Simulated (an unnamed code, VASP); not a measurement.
# W8C (C/W(110)) in two plane-wave programs, part 3 of 3

Wanted: the spread between two codes on one cell, functional and k mesh. Of the first pair: The structure shown is the start of the unnamed-code relaxation below; VASP solves that cell, so the two are compared at the walk's first step.

VASP 6.6.1 and the unnamed code.

So far. Step 4 (Comparison): The forces differ by 74 meV/Å r.m.s., which is 7.9 % of the r.m.s. force of 0.944 eV/Å (both taken over all components). Where the cell holds vacuum, a pressure given here is an average over it and none of the material. Step 6 (unnamed code: relaxation, PBE): This is the run of step 2 again, met here at its other cell.

## Step 7: VASP: single point, PBE, relaxed atoms in a fixed cell, pair 2

Level of this step: PBE; plane waves and PAW (W, C) (VASP).

The same cell, functional, mesh and smearing now go to VASP, with its own data sets.

Input file INCAR:

```
SYSTEM = W8C
PREC = Accurate
ENCUT = 520
EDIFF = 1E-06
NELM = 120
ISMEAR = -1
SIGMA = 0.1
LREAL = .FALSE.
ALGO = Normal
GGA = PE
NBANDS = 70
LASPH = .TRUE.
LORBIT = 11
LWAVE = .FALSE.
LCHARG = .FALSE.
ISIF = 2
LDIPOL = .TRUE.
IDIPOL = 3
DIPOL = 0.5 0.5 0.484
LVHAR = .TRUE.
GGA_COMPAT = .FALSE.
NELMDL = -8
KPAR = 4
```

Input file POSCAR:

```
W8C
1.0
    4.4689148570     -3.1600000000      0.0000000000
    4.4689148570      3.1600000000      0.0000000000
    0.0000000000      0.0000000000     26.6226796578
W C
16 2
Direct
    0.0000077172      0.9999954945      0.3380576304
    0.2500077172      0.2499954945      0.4219882286
    0.0000077172      0.9999954945      0.5059636669
    0.2538009678      0.2471371655      0.5922765205
    0.0000077172      0.4999954945      0.3380576304
    0.2500077172      0.7499954945      0.4219882286
    0.0000077172      0.4999954945      0.5076554676
    0.2462144665      0.7528538236      0.5922765205
    0.5000077172      0.9999954945      0.3380576304
    0.7500077172      0.2499954945      0.4219882286
    0.5000077172      0.9999954945      0.5059636669
    0.7538009678      0.2471371655      0.5922765205
    0.5000077172      0.4999954945      0.3380576304
    0.7500077172      0.7499954945      0.4219882286
    0.5000077172      0.4999954945      0.5076554676
    0.7462144666      0.7528538236      0.5922765205
    0.5000077172      0.4999954945      0.6360552290
    0.0000077172      0.4999954945      0.6360552290
```

Input file KPOINTS:

```
Automatic mesh
0
Gamma
6 6 1
0 0 0
```

Potentials, in the order of the species: W and C (PBE family, release 64).

Command:

```console
> mpirun -np 4 vasp_std
```

What it wrote:

```text
[banner, memory and clock lines left out]
running    4 mpi-ranks, on    1 nodes
[...]
[... a notice as in an earlier step ...]

 LDA part: xc-table for (Slater+PW92), standard interpolation
 POSCAR, INCAR and KPOINTS ok, starting setup
[...]
entering main loop
       N       E                     dE             d eps       ncg     rms          rms(c)
DAV:   1     0.575002735340E+03    0.57500E+03   -0.38730E+04  2800   0.118E+03
DAV:   2    -0.146899447985E+03   -0.72190E+03   -0.68670E+03  4104   0.263E+02
DAV:   3    -0.225261889651E+03   -0.78362E+02   -0.75662E+02  3398   0.832E+01
DAV:   4    -0.230610387797E+03   -0.53485E+01   -0.52514E+01  4512   0.191E+01
[...]
DAV:  40    -0.214139822820E+03   -0.52816E-05   -0.50627E-07  2096   0.196E-03    0.124E-03
DAV:  41    -0.214139824068E+03   -0.12476E-05   -0.22458E-07  1776   0.177E-03    0.178E-03
DAV:  42    -0.214139825007E+03   -0.93892E-06   -0.11152E-07  1760   0.105E-03
   1 F= -.21413983E+03 E0= -.21397395E+03  d E =-.331754E+00
```

From OUTCAR (step 7):

```text
  Total       -9.7732848     -9.2636564     -7.5300949     -1.1431790      0.0000000      0.0000000
  in kB      -20.8247699    -19.7388614    -16.0450142     -2.4358689      0.0000000      0.0000000
  external PRESSURE =     -18.8695485 kB  Pullay stress =       0.0000000 kB

 POSITION                                       TOTAL-FORCE (eV/Angst)
 -----------------------------------------------------------------------------------
      4.46893      3.15996      9.00000         0.000000      0.000000      0.644532
      2.23447     -0.00004     11.23446         0.164633     -0.066913     -0.435216
      4.46893      3.15996     13.47011         0.000000      0.000000     -0.028158
      2.23865     -0.02106     15.76799        -0.027833     -0.102487     -0.204196
      2.23447      1.57996      9.00000         0.000000     -0.000000      0.511601
      4.46893      1.57996     11.23446        -0.164633      0.066913     -0.435216
      2.23447      1.57996     13.51515         0.000000      0.000000      0.016158
      4.46475      1.60098     15.76799         0.027833      0.102487     -0.204196
      6.70339      1.57996      9.00000         0.000000      0.000000      0.644532
      4.46893     -1.58004     11.23446         0.164633     -0.066913     -0.435216
      6.70339      1.57996     13.47011         0.000000      0.000000     -0.028158
      4.47311     -1.60106     15.76799        -0.027833     -0.102487     -0.204196
      4.46893     -0.00004      9.00000         0.000000      0.000000      0.511601
      6.70339     -0.00004     11.23446        -0.164633      0.066913     -0.435216
[...]
-----------------------------------------------------------------------------------
    total drift:                               -0.000000      0.000000      0.000302

  FREE ENERGIE OF THE ION-ELECTRON SYSTEM (eV)
  ---------------------------------------------------
  free  energy   TOTEN  =      -214.1398250069 eV

  energy  without entropy=     -213.8080713253  energy(sigma->0) =     -213.97394817

[... 2 parts as in an earlier step ...]

[... 1 further part left out ...]
[key lines of the parts left out:]
E-fermi :  -0.6915
```

## Step 8: Side by side

What differs besides the data sets and the points named for the pairs above, as far as they apply: the data sets hold 232 valence electrons in the unnamed code (on its default PAW (the set named soft_2) files) and 104 in VASP. Total energies have different zeros and are not compared.

Both answers:

| quantity | unnamed code | VASP | difference |
| --- | --- | --- | --- |
| work function, lower of the two faces (eV) | 4.87 | 4.88 | -0.01 |
| work function, higher of the two faces (eV) | 5.93 | 5.94 | -0.01 |

Forces on 10 of the 18 atoms, those with the largest forces and the largest differences (eV/Å; atoms numbered as in POSCAR):

```csv
atom,"unnamed code x, y, z","VASP x, y, z"
W1,"0.000, 0.000, 0.466","0.000, 0.000, 0.645"
W5,"0.000, 0.000, 0.336","0.000, 0.000, 0.512"
W6,"-0.164, 0.058, -0.401","-0.165, 0.067, -0.435"
W8,"0.000, 0.000, -0.001","0.028, 0.102, -0.204"
W9,"0.000, 0.000, 0.466","0.000, 0.000, 0.645"
W10,"0.164, -0.058, -0.401","0.165, -0.067, -0.435"
W12,"0.000, 0.000, -0.002","-0.028, -0.102, -0.204"
W13,"0.000, 0.000, 0.336","0.000, 0.000, 0.512"
W14,"-0.164, 0.058, -0.401","-0.165, 0.067, -0.435"
W16,"0.000, 0.000, -0.001","0.028, 0.102, -0.204"
```

The forces differ by 84 meV/Å r.m.s., which is 39.0 % of the r.m.s. force of 0.215 eV/Å (both taken over all components). Where the cell holds vacuum, a pressure given here is an average over it and none of the material.

## Step 9: Outcome

| Quantity | Value |
| --- | --- |
| r.m.s. force difference (single point, PBE, start cell, pair 1) | 7.9 % of the r.m.s. force |
| r.m.s. force difference (single point, PBE, relaxed atoms in a fixed cell, pair 2) | 39 % of the r.m.s. force |

The r.m.s. force difference is 39 % of the r.m.s. force (single point, PBE, relaxed atoms in a fixed cell, pair 2), beyond the 3 % picked in this series as the mark of a large difference. The data sets hold unlike numbers of valence electrons (232 in the unnamed code and 104 in VASP), so part of the differences may come from the potentials. Single point, PBE, start cell, pair 1, VASP with the data sets W_sv and C: r.m.s. force difference goes from 74 to 10 meV/Å. What causes the difference of the single point, PBE, relaxed atoms in a fixed cell, pair 2 pair stays open here. Such differences can come from data sets, numerical settings and the points named under the comparisons, not from the functional's error against experiment.

[Lines on the potential files, build, host, timing and source positions are cut from VASP's logs without a mark.]

[Logs are printed without paths, hosts, clocks, repeated set-up lines and the standing remarks that a program may print on its own settings, such as how far it seeks lower states.]

[Hosts, paths, dates, database ids (printed as entryN), source tags and the programs' standing remarks are cut or masked in the printed files.]

[VASP runs that did not converge can be left out without a line of their own.]
